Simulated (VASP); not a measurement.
# Sc2CS2: single point with PBE+D3(BJ)

Slab: Sc2CS2, a slab with vacuum.

```
Sc C S
1.0
     3.46626    0.00000    0.00000
    -1.73313    3.00187    0.00000
     0.00000    0.00000   36.32043
Sc C S
2 1 2
Cartesian
  0.0000 2.0012 18.3336
  1.7331 1.0006 15.6664
  0.0000 0.0000 17.0000
  1.7331 1.0006 19.7988
  0.0000 2.0012 14.2012
```

The cell was built by a generator and needn't be a form met in nature.

```yaml
Program: VASP 6.6.1
Task: single point
Functional: PBE
Dispersion: D3(BJ)
Potentials_or_basis: VASP PAW PBE potentials, release 64 (Sc_sv, C, S)
Cutoff: 520 eV
k_mesh: 12 × 12 × 1
Occupations: gaussian, width 0.1 eV
Spin: no spin polarisation
Dipole_correction: yes
Further_INCAR_settings: ALGO = Fast; EDIFF = 1e-06; NBANDS = 27
```

The largest force is 0.034 eV/Å and the band gap on the k mesh is none (metal or under the smearing width). The dispersion energy per atom is -0.269 eV.

Forces in eV/Å, atoms in the order of the input:
```
Sc   0.000  0.000 -0.001
Sc   0.000  0.000  0.001
C    0.000  0.000  0.000
S    0.000  0.000  0.034
S    0.000  0.000 -0.034
```

Levels at points of the mesh, in eV from the Fermi level:
| k point | band 17 | band 18 | band 19 | band 20 | band 21 | band 22 |
| --- | --- | --- | --- | --- | --- | --- |
| (0.00, 0.00, 0.00) | -0.16 | 0.68 | 1.38 | 1.38 | 3.12 | 3.12 |
| (0.50, 0.00, 0.00) | -0.97 | -0.62 | -0.11 | 0.21 | 1.84 | 3.87 |

Run time: 7.4 min on 1 thread of Intel(R) Xeon(R) Platinum 8488C (Sapphire Rapids), on a shared host, peak memory 0.6 GiB.
